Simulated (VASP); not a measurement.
Runs of VASP 6.6.1 on CmSi2. Symmetry: Fm-3m, No. 225, cubic system. Conventional cell: a = 6.727 Å, b = 6.727 Å, c = 6.727 Å, α = 90.00°, β = 90.00°, γ = 90.00°. Around Cm (site symmetry m-3m) lie 8 Si at 2.91 Å. Si (site symmetry -43m) is surrounded by 4 Cm at 2.91 Å. The cell comes from a database or a generator and needn't be the stable form of this composition.

| task | spin | cell | k mesh | k mesh for the DOS | occupations for the DOS | gap on the mesh (eV) | pressure (GPa) | moment (μB) |
| --- | --- | --- | --- | --- | --- | --- | --- | --- |
| single point | collinear, twin_end start | Fm-3m, 25.36 Å³/atom | 8 × 8 × 8 | - | - | none | -1.1 | (b) |
| density of states | collinear, typed start | Fm-3m, 24.87 Å³/atom | 8 × 8 × 8 | 12 × 12 × 12 | tetrahedron | - | - | 7.09 |
| single point | collinear, typed start | Fm-3m, 24.67 Å³/atom | 6 × 6 × 6 | - | - | none | 0.1 | (a) |
| single point | collinear, typed start | Fm-3m, 24.77 Å³/atom | 8 × 8 × 8 | - | - | none | 0.0 | 7.09 |

Alike in all rows: level PBE+U; potentials or basis VASP PAW PBE potentials, release 64 (Cm, Si); Cm f U = 4.0 eV; cutoff (eV) 520; smearing gaussian 0.05 eV.

Task: Estimate the missing entries.

Result: (a) 7.03; (b) 7.07.

Caveats: the magnetic or orbital state may not be the lowest; spin-orbit coupling is left out, which moves the levels of the heavy elements; the U is typed as a test and isn't derived for this compound; tetrahedron occupations give inexact forces and stress in metals (some runs).

A k mesh can miss the band edges, and the runs leave out spin-orbit coupling on Cm.

A gap of «none» marks a metal or a gap under the smearing width.

Timing: 4 timed runs behind this (inputs of 3 atoms) took 1.7 to 6.3 min of wall time each, on one MPI rank of Intel Xeon Platinum 8559C (Emerald Rapids). Launch command: `mpirun -np 1 vasp_std > vasp.out`. The hosts were shared with other jobs, which can slow a run.
